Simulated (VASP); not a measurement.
# GeHClF₂: constrained RPA: how the levels kept from screening move one pair's Coulomb integrals

GeHClF₂, molecule in box, 5 atoms in the cell. PBE, constrained RPA for the effective Coulomb interaction; PAW potentials F_GW, Ge_d_GW, Cl_GW, H_GW (PBE set).

Room added around the molecule (Å): 8; Target states: HOMO and LUMO; Empty bands asked for: 374; Cutoff of the response function (eV): 80.

## Input

INCAR.step1:
```
SYSTEM = GeHClF2
ENCUT = 490
PREC = Accurate
ISMEAR = -1
SIGMA = 0.02
LASPH = .TRUE.
EDIFF = 1E-7
GGA = PE
ALGO = Normal
NELM = 150
LWAVE = .TRUE.
LCHARG = .FALSE.
```

INCAR.step2, as INCAR.step1 but for:
```
- NELM = 150
+ NELM = 40
+ NELMIN = 12
+ NBANDS = 392
+ LOPTICS = .TRUE.
```

INCAR.step3:
```
SYSTEM = GeHClF2
ENCUT = 490
PREC = Accurate
ISMEAR = -1
SIGMA = 0.02
LASPH = .TRUE.
GGA = PE
ALGO = CRPA
NBANDS = 392
ENCUTGW = 80
PRECFOCK = Fast
LOCALIZED_BASIS = BLOCH
LWAVE = .FALSE.
LCHARG = .FALSE.
NTARGET_STATES = 18 19
```

INCAR.step4, as INCAR.step3 but for:
```
+ NCRPA_BANDS = 18 19
```

INCAR.step5 to INCAR.step6 change the same tag again: NCRPA_BANDS = 17 18 19 20, 16 17 18 19 20 21.

KPOINTS:
```
k-points
0
Gamma
  1 1 1
```

POSCAR:
```
GeHClF2
1.0
   10.6600000000      0.0000000000      0.0000000000
    0.0000000000     10.7200000000      0.0000000000
    0.0000000000      0.0000000000     10.9000000000
F Ge Cl H
2 1 1 1
Direct
    0.6249155700      0.5756016800      0.4710871500
    0.3750844300      0.6268236900      0.4836651300
    0.4822420200      0.5092304100      0.5023532100
    0.4469043200      0.3731763100      0.3669036700
    0.4789118200      0.4599673500      0.6330963300
```

Commands (each step's output is kept before the next begins):
```
cat potpaw_PBE.64/F_GW/POTCAR potpaw_PBE.64/Ge_d_GW/POTCAR potpaw_PBE.64/Cl_GW/POTCAR potpaw_PBE.64/H_GW/POTCAR > POTCAR
cp INCAR.step1 INCAR
mpirun -np 4 vasp_std > vasp.out
cp INCAR.step2 INCAR
mpirun -np 4 vasp_std > vasp.out
cp INCAR.step3 INCAR
mpirun -np 4 vasp_std > vasp.out
rm WFULL*.tmp
cp INCAR.step4 INCAR
mpirun -np 4 vasp_std > vasp.out
rm WFULL*.tmp
cp INCAR.step5 INCAR
mpirun -np 4 vasp_std > vasp.out
rm WFULL*.tmp
cp INCAR.step6 INCAR
mpirun -np 4 vasp_std > vasp.out
```

## Result

- Smallest screened Coulomb mean in the table (eV): 7.19
- Largest (eV): 7.33

The same integrals with different levels kept from screening:

| Transitions left out of the screening | Number of target states | Screened Coulomb mean (eV) | Screened exchange between states (eV) | Bare exchange between states (eV) |
|---|---|---|---|---|
| nothing | 2 | 7.19 | 0.22 | 0.36 |
| HOMO and LUMO (bands 18 to 19) | 2 | 7.19 | 0.25 | 0.36 |
| HOMO-1 to LUMO+1 (bands 17 to 20) | 2 | 7.23 | 0.25 | 0.36 |
| HOMO-2 to LUMO+2 (bands 16 to 21) | 2 | 7.33 | 0.25 | 0.36 |

Target levels:

| Band | Energy (eV) | Occupation |
|---|---|---|
| 18 | -8.14 | 1.00 |
| 19 | -1.83 | 0.00 |

Limits: another level lies only 0.04 eV from the targets, so small changes of the settings can swap it in.

VASP 6.6.1 took 238 s on 4 cores (Intel Xeon Platinum 8488C (Sapphire Rapids)), a shared host.
